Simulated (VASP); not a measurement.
# TeP2 (Pm) in VASP: further runs

The runs below take TeP2 through single point, with PBE.

Everything below comes from runs of VASP 6.6.1. Logs are shortened: lines on timing, memory, paths and dates and some standing lists are left out, and cuts for length are marked.

## (1) The cell of the first run

Symmetry: Pm, No. 6, monoclinic system. The conventional cell has a = 4.099 Å, b = 5.251 Å, c = 4.172 Å, α = 90.00°, β = 118.27°, γ = 90.00°. Te (site symmetry m) has 6 P at 2.85 to 2.92 Å as nearest neighbours. Around P (site symmetry 1) lie 1 P at 2.07 Å.

The cell was built by a generator and needn't be a form met in nature.

## (2) Single point, PBE, 26.36 Å³/atom (strain = -0.04)

INCAR

```
ALGO = Normal
EDIFF = 1E-6
ENCUT = 520
GGA = PE
ISIF = 2
ISMEAR = -1
LASPH = True
LCHARG = True
LELF = True
LREAL = False
LVHAR = True
LWAVE = False
NBANDS = 15
NELM = 60
PREC = Accurate
SIGMA = 0.05
```

KPOINTS

```
k-points
0
Gamma
  7 7 5
```

POSCAR

```
TeP2
1.0
    4.1713300000     -0.0834266000      0.0000000000
   -2.1579094000      3.6541832000      0.0000000000
    0.0000000000      0.0000000000      5.2508500000
Te P
1 2
Direct
    0.0000000000      0.0000000000      0.0000000000
    0.6666700000      0.3333300000      0.6970800000
    0.6666700000      0.3333300000      0.3029200000
```

Potentials or basis: VASP PAW PBE potentials, release 64 (Te, P).

Command:

```sh
cat potpaw_PBE.64/Te/POTCAR potpaw_PBE.64/P/POTCAR > POTCAR
mpirun -np 1 vasp_std > vasp.out
```

OUTCAR:

```text
EDIFF = 1E-6
   ENCUT = 520
   GGA = PE
   ISIF = 2
   ISMEAR = -1
   LASPH = True
   LREAL = False
   NELM = 60
   PREC = Accurate

 ion  position               nearest neighbor table
   1  0.000  0.000  0.000-   2 2.85   3 2.85   2 2.89   3 2.89   2 2.92   3 2.92
   2  0.667  0.333  0.697-   3 2.07   1 2.85   1 2.89   1 2.92
   3  0.667  0.333  0.303-   2 2.07   1 2.85   1 2.89   1 2.92

  LATTYP: Found a simple monoclinic cell.
 ALAT       =     4.0992883784
 B/A-ratio  =     1.2809174460
 C/A-ratio  =     1.0177776720
 COS(beta)  =    -0.4736473759

  Lattice vectors:

 A1 = (   2.0134206000,   3.5707566000,   0.0000000000)
 A2 = (   0.0000000000,   0.0000000000,  -5.2508500000)
 A3 = (  -4.1713300000,   0.0834266000,   0.0000000000)

Analysis of symmetry for initial positions (statically):
=====================================================================
 Subroutine PRICEL returns:
 Original cell was already a primitive cell.

 Routine SETGRP: Setting up the symmetry group for a
 simple monoclinic supercell.

 Subroutine GETGRP returns: Found  2 space group operations
 (whereof  2 operations were pure point group operations)
 out of a pool of  4 trial point group operations.

The static configuration has the point symmetry C_1h.

Analysis of symmetry for dynamics (positions and initial velocities):
=====================================================================
 Subroutine PRICEL returns:
 Original cell was already a primitive cell.

 Routine SETGRP: Setting up the symmetry group for a
 simple monoclinic supercell.

 Subroutine GETGRP returns: Found  2 space group operations
 (whereof  2 operations were pure point group operations)
 out of a pool of  4 trial point group operations.

The dynamic configuration has the point symmetry C_1h.

 Subroutine INISYM returns: Found  2 space group operations
 (whereof  2 operations are pure point group operations),
 and found     1 'primitive' translations

----------------------------------------------------------------------------------------

                                     Primitive cell

  volume of cell :      79.0924

  direct lattice vectors                    reciprocal lattice vectors
     4.171330000 -0.083426600  0.000000000     0.242596913  0.143261060  0.000000000
    -2.157909400  3.654183200  0.000000000     0.005538594  0.276929680  0.000000000
     0.000000000  0.000000000  5.250850000     0.000000000  0.000000000  0.190445356

  length of vectors
     4.172164183  4.243775187  5.250850000     0.281739230  0.276985060  0.190445356

  position of ions in fractional coordinates (direct lattice)
     0.000000000  0.000000000  0.000000000
     0.666670000  0.333330000  0.697080000
     0.666670000  0.333330000  0.302920000

  ion indices of the primitive-cell ions
   primitive index   ion index
                 1           1
                 2           2
                 3           3

----------------------------------------------------------------------------------------

 KPOINTS: k-points

Automatic generation of k-mesh.
 Grid dimensions read from file:
 generate k-points for:    7    7    5

 Generating k-lattice:

  Cartesian coordinates                     Fractional coordinates (reciprocal lattice)
     0.034656702  0.020465866  0.000000000     0.142857143  0.000000000  0.000000000
     0.000791228  0.039561383  0.000000000    -0.000000000  0.142857143  0.000000000
     0.000000000  0.000000000  0.038089071     0.000000000  0.000000000  0.200000000

  Length of vectors
     0.040248461  0.039569294  0.038089071

  Shift w.r.t. Gamma in fractional coordinates (k-lattice)
     0.000000000  0.000000000  0.000000000

 Subroutine IBZKPT returns following result:
 ===========================================

 Found     75 irreducible k-points:

 Following reciprocal coordinates:
            Coordinates               Weight
  0.000000  0.000000  0.000000      1.000000
  0.142857  0.000000  0.000000      2.000000
  0.285714  0.000000  0.000000      2.000000
  0.428571  0.000000  0.000000      2.000000
 -0.000000  0.142857  0.000000      2.000000
  0.142857  0.142857  0.000000      2.000000
[... 16 lines left out ...]
 -0.428571  0.428571  0.000000      2.000000
 -0.285714  0.428571  0.000000      2.000000
 [... further k-points ...]
   k-points           NKPTS =     75   k-points in BZ     NKDIM =     75   number of bands    NBANDS=     15
   number of dos      NEDOS =    301   number of ions     NIONS =      3
   total plane-waves  NPLWV =  40960
   dimension x,y,z NGX =    32 NGY =   32 NGZ =   40
   dimension x,y,z NGXF=    64 NGYF=   64 NGZF=   80
   ions per type =               1   2
   NGX,Y,Z   is equivalent  to a cutoff of  12.75, 12.54, 12.66 a.u.
   NGXF,Y,Z  is equivalent  to a cutoff of  25.50, 25.07, 25.33 a.u.
 SYSTEM =  unknown system
   PREC   = accura    normal or accurate (medium, high low for compatibility)
   ISTART =      0    job   : 0-new  1-cont  2-samecut
   ICHARG =      2    charge: 1-file 2-atom 10-const
   ISPIN  =      1    spin polarized calculation?
   LNONCOLLINEAR =      F non collinear calculations
   LSORBIT =      F    spin-orbit coupling
   LASPH  =      T    aspherical Exc in radial PAW
   ENCUT  =  520.0 eV  38.22 Ry    6.18 a.u.   7.76  7.89  9.76*2*pi/ulx,y,z
   NELM   =     60;   NELMIN=  2; NELMDL= -5     # of ELM steps
   EDIFF  = 0.1E-05   stopping-criterion for ELM
   LREAL  =      F    real-space projection
   EDIFFG = 0.1E-04   stopping-criterion for IOM
   NSW    =      0    number of steps for IOM
   IBRION =     -1    ionic relax: 0-MD 1-quasi-New 2-CG
   NFREE  =      0    steps in history (QN), initial steepest desc. (CG)
   ISIF   =      2    stress and relaxation
   ISYM   =      2    0-nonsym 1-usesym 2-fastsym
   POTIM  = 0.5000    time-step for ionic-motion
   TEBEG  =    0.0;   TEEND  =   0.0 temperature during run
   PSTRESS=    0.0 pullay stress
   NELECT =      16.0000    total number of electrons
   NUPDOWN=      -1.0000    fix difference up-down
   EMIN   =  10.00;   EMAX   =-10.00  energy-range for DOS
   EFERMI =   0.00;   METHOD = LEGACY
   ISMEAR =    -1;   SIGMA  =   0.05  broadening in eV -4-tet -1-fermi 0-gaus
   EFERMI_NEDOS =   21; number of points for ismear=-14 and -15
   IALGO  =     38    algorithm
   IMIX   =      4    mixing-type and parameters
     AMIX     =   0.40;   BMIX     =  1.00
     AMIX_MAG =   1.60;   BMIX_MAG =  1.00
  volume/ion in A,a.u.               =      26.36       177.91
  Fermi-wavevector in a.u.,A,eV,Ry     =   0.961029  1.816082 12.566031  0.923577
  Thomas-Fermi vector in A             =   2.090365
   LORBIT       =      0    0 simple, 1 ext, 2 COOP (PROOUT), +10 PAW based schemes
   GGA     = PE    functional components
   LHFCALC =     F    Hartree Fock is set to
   AEXX    =    0.0000 exact exchange contribution
   IVDW    =     0    specifies the selected vdW correction
   LEPSILON=     F    determine dielectric tensor
   LRPA    =     F    only Hartree local field effects (RPA)
 non-spin polarized calculation
  energy-cutoff  :      520.00
  volume of cell :       79.09
 maximum number of plane-waves:      2147
   NGX = 15   NGY = 15   NGZ = 19

 number of electron      16.0000000 magnetization

 Free energy of the ion-electron system (eV)
  ---------------------------------------------------
  ext. energy  EPLUGINS =         0.00000000
  ---------------------------------------------------
  free energy    TOTEN  =       -12.39281571 eV

  energy without entropy =      -12.37290748  energy(sigma->0) =      -12.38286159

 E-fermi :   5.3726     XC(G=0):  -9.0316

 val. band max:        5.3717737363   @ k =   0.2857   0.4286   0.4000
 cond. band min:       5.3753228231   @ k =   0.2857   0.1429   0.0000
 fundamental gap:      0.0035490868
 Fermi energy:         5.3725511228

 k-point     1 :       0.0000    0.0000    0.0000
  band No.  band energies     occupation
      1      -8.8387      2.00000
      2      -5.1028      2.00000
      3      -3.3262      2.00000
      4       2.0204      2.00000
      5       2.0954      2.00000
      6       2.3138      2.00000
      7       4.9448      1.99962
      8       5.1709      1.96519
      9       5.5285      0.08467
     10       6.2251      0.00000
     11       6.3078      0.00000
     12       8.7089      0.00000
     13      10.6547      0.00000
     14      10.9995      0.00000
     15      11.6424      0.00000

 k-point     2 :       0.1429    0.0000    0.0000
  band No.  band energies     occupation
      1      -8.6688      2.00000
      2      -5.1897      2.00000
      3      -3.1774      2.00000
      4       0.7187      2.00000
      5       1.7243      2.00000
      6       3.1087      2.00000
      7       4.2358      2.00000
      8       5.1690      1.96648
      9       5.3045      1.59192
     10       6.0821      0.00000
     11       7.3559      0.00000
     12       9.1851      0.00000
     13      10.2652      0.00000
     14      10.8276      0.00000
     15      12.0446      0.00000

 k-point     3 :       0.2857    0.0000    0.0000
  band No.  band energies     occupation
      1      -8.1906      2.00000
      2      -5.5198      2.00000
      3      -2.7838      2.00000
      4      -0.4592      2.00000
      5       1.2033      2.00000
      6       2.7555      2.00000
      7       2.8147      2.00000
      8       5.4856      0.18896
      9       5.7268      0.00167
     10       5.8194      0.00026
     11       7.9694      0.00000
     12       9.8580      0.00000
     13      10.5818      0.00000
     14      11.6738      0.00000
     15      12.2346      0.00000
[... 343 lines left out ...]
 k-point    23 :      -0.4286    0.4286    0.0000
  band No.  band energies     occupation
      1      -7.7440      2.00000
      2      -6.0056      2.00000
      3      -2.4847      2.00000
      4      -1.0123      2.00000
      5       1.1424      2.00000
      6       1.8367      2.00000
      7       2.5837      2.00000
      8       5.5239      0.09243
      9       5.8286      0.00022
     10       6.0189      0.00000
     11       8.2217      0.00000
     12      10.0739      0.00000
     13      12.1081      0.00000
     14      12.3379      0.00000
     15      13.4253      0.00000

 k-point    24 :      -0.2857    0.4286    0.0000
  band No.  band energies     occupation
      1      -7.8888      2.00000
      2      -5.8365      2.00000
      3      -2.5722      2.00000
      4      -0.7633      2.00000
      5       0.5779      2.00000
      6       2.1399      2.00000
      7       3.1471      2.00000
      8       5.4073      0.66599
      9       5.5444      0.06227
     10       6.2099      0.00000
     11       8.7743      0.00000
     12       9.7515      0.00000
     13      11.2104      0.00000
     14      12.3313      0.00000
     15      12.9823      0.00000

 [... further k-points ...]
[... 5 lines left out ...]
  --------------------------------------------------------------------------------------
  -------------------------------------------------------------------------------------
  Total       -0.0408617      0.0065412      0.1050897     -0.1345546      0.0000000      0.0000000
  in kB       -0.8277378      0.1325059      2.1288058     -2.7256769      0.0000000      0.0000000
  external PRESSURE =       0.4778579 kB  Pullay stress =       0.0000000 kB

 VOLUME and BASIS-vectors are now :
 -----------------------------------------------------------------------------
  energy-cutoff  :      520.00
  volume of cell :       79.09
      direct lattice vectors                 reciprocal lattice vectors
     4.171330000 -0.083426600  0.000000000     0.242596913  0.143261060  0.000000000
    -2.157909400  3.654183200  0.000000000     0.005538594  0.276929680  0.000000000
     0.000000000  0.000000000  5.250850000     0.000000000  0.000000000  0.190445356

 POSITION                                       TOTAL-FORCE (eV/Angst)
 -----------------------------------------------------------------------------------
      0.00000      0.00000      0.00000         0.016797      0.011159      0.000000
      2.06160      1.16243      3.66026        -0.008399     -0.005579     -0.012944
      2.06160      1.16243      1.59059        -0.008399     -0.005579      0.012944
 -----------------------------------------------------------------------------------
    total drift:                               -0.000537     -0.000439      0.000000

  FREE ENERGIE OF THE ION-ELECTRON SYSTEM (eV)
  ---------------------------------------------------
  free  energy   TOTEN  =       -12.3928157064 eV

  energy  without entropy=      -12.3729074835  energy(sigma->0) =      -12.38286159
```

Wall time 1.8 min (1 thread of Intel Xeon Platinum 8375C at 2.90GHz (Ice Lake), shared host); peak memory 0.24 GiB.

What came out:

| Quantity | Value |
| --- | --- |
| Free energy | -12.3928 eV |
| Pressure | 0.0 GPa |
| Largest force | 0.020 eV/Å |
| Band gap on the k mesh | none (metal or under the smearing width) |

## (3) Single point, PBE, 26.37 Å³/atom (strain = -0.02)

INCAR is that of step 2.

KPOINTS is that of step 2.

POSCAR

```
TeP2
1.0
    4.1713300000     -0.0417133000      0.0000000000
   -2.1217847000      3.6333266000      0.0000000000
    0.0000000000      0.0000000000      5.2508500000
Te P
1 2
Direct
    0.0000000000      0.0000000000      0.0000000000
    0.6666700000      0.3333300000      0.6970800000
    0.6666700000      0.3333300000      0.3029200000
```

Potentials or basis: VASP PAW PBE potentials, release 64 (Te, P).

Command:

```sh
cat potpaw_PBE.64/Te/POTCAR potpaw_PBE.64/P/POTCAR > POTCAR
mpirun -np 1 vasp_std > vasp.out
```

It took 1.9 min on 1 thread of Intel Xeon Platinum 8375C at 2.90GHz (Ice Lake), shared host; peak memory 0.24 GiB.

It converged, with:

| Quantity | Value |
| --- | --- |
| Free energy | -12.3906 eV |
| Pressure | 0.1 GPa |
| Largest force | 0.009 eV/Å |
| Band gap on the k mesh | none (metal or under the smearing width) |
